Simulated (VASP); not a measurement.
VASP runs on MgI2 (space group P-3m1) share one base input (HSE06 screened hybrid, plane waves, VASP's PBE PAW potentials (set 64)) and change the settings named in each case.

POSCAR:
```
MgI2
1
    4.1956800000     0.0000000000     0.0000000000
   -2.0978400000     3.6335650000     0.0000000000
    0.0000000000     0.0000000000     7.1057300000
Mg I
1 2
Direct
  0.0000000000   0.0000000000   0.0000000000
  0.3333330000   0.6666670000   0.2340800000
  0.6666670000   0.3333330000   0.7659200000
```

### KPOINTS
```
kpoints
0
G
 4 4 2
0 0 0
```

INCAR:
```
! general
SYSTEM    =  MgI2
PREC      =  Accurate
ENCUT     =  300   ! plane-wave cut-off (eV)
LREAL     =  F   ! projection in real space or not
LASPH     =  T   ! aspherical one-centre terms
ISYM      =  3

! electronic loop
EDIFF     =  1E-6
NELM      =  100
ALGO      =  Normal   ! blocked Davidson
LMAXMIX   =  4   ! l cut-off of mixed one-centre charges

! smearing
ISMEAR    =  0
SIGMA     =  0.01   ! width (eV)

! functional
GGA       =  PE   ! PBE
LHFCALC   =  T
AEXX      =  0.25
HFSCREEN  =  0.2   ! 1/Angstrom
PRECFOCK  =  Fast

! ions
ISIF      =  2   ! forces and stress, cell fixed

! output
LWAVE     =  F
LCHARG    =  F
```

POTCAR, in this order: Mg I (PBE.64 set). Program: vasp_std.

| change | E(σ→0) (eV/atom) | pressure (GPa) | largest force (eV/Å) |
|---|---|---|---|
| base run | -3.0696 | -0.27 | 0.123 |
| AEXX removed, HFSCREEN removed, ISYM removed, LHFCALC removed, PRECFOCK removed | -2.5678 | 0.49 | 0.004 |
| HFRCUT = -1, HFSCREEN removed | -3.2856 | (withheld) | (withheld) |
| KPOINTS 1×1×1 Γ-centred mesh | -0.4679 | 18.75 | 0.136 |
| KPOINTS 2×2×1 Γ-centred mesh | -2.8766 | 1.39 | 0.176 |
| KPOINTS 3×3×2 Γ-centred mesh | -3.0396 | 0.09 | 0.142 |
| KPOINTS 5×5×3 Γ-centred mesh | -3.0745 | (withheld) | 0.119 |
| ENCUT = 345 | -3.0702 | -0.27 | 0.124 |
| ENCUT = 240 | -3.0688 | -0.25 | 0.122 |
| KPOINTS 4×4×2 Γ-centred mesh shifted by (0, 0, 0.5) | -3.0699 | -0.27 | 0.123 |
| EDIFF = 1E-03 | -3.0697 | -0.39 | 0.119 |

### Question
Fill in the missing entries.

### Answer

- KPOINTS 5×5×3 Γ-centred mesh, pressure (GPa): -0.34
- HFRCUT = -1, HFSCREEN removed, pressure (GPa): -0.32
- HFRCUT = -1, HFSCREEN removed, largest force (eV/Å): 0.115

Energies of different potentials or functionals have different zeros. Unless said otherwise, spin-orbit coupling is left out, though it shifts the bands of the heavy elements here.

Left out are runs that ran out of time, are held back, or changed the cell or the kind of run, fixed moments of cells without a moment, rows past the twelfth, gaps on odd meshes, pressures of charged cells and columns that move by less than the noise.

The structure comes from a computed database's MgI2 entry; how it stands against other phases isn't given here. The cell was not relaxed at this level, forces remain on its atoms.
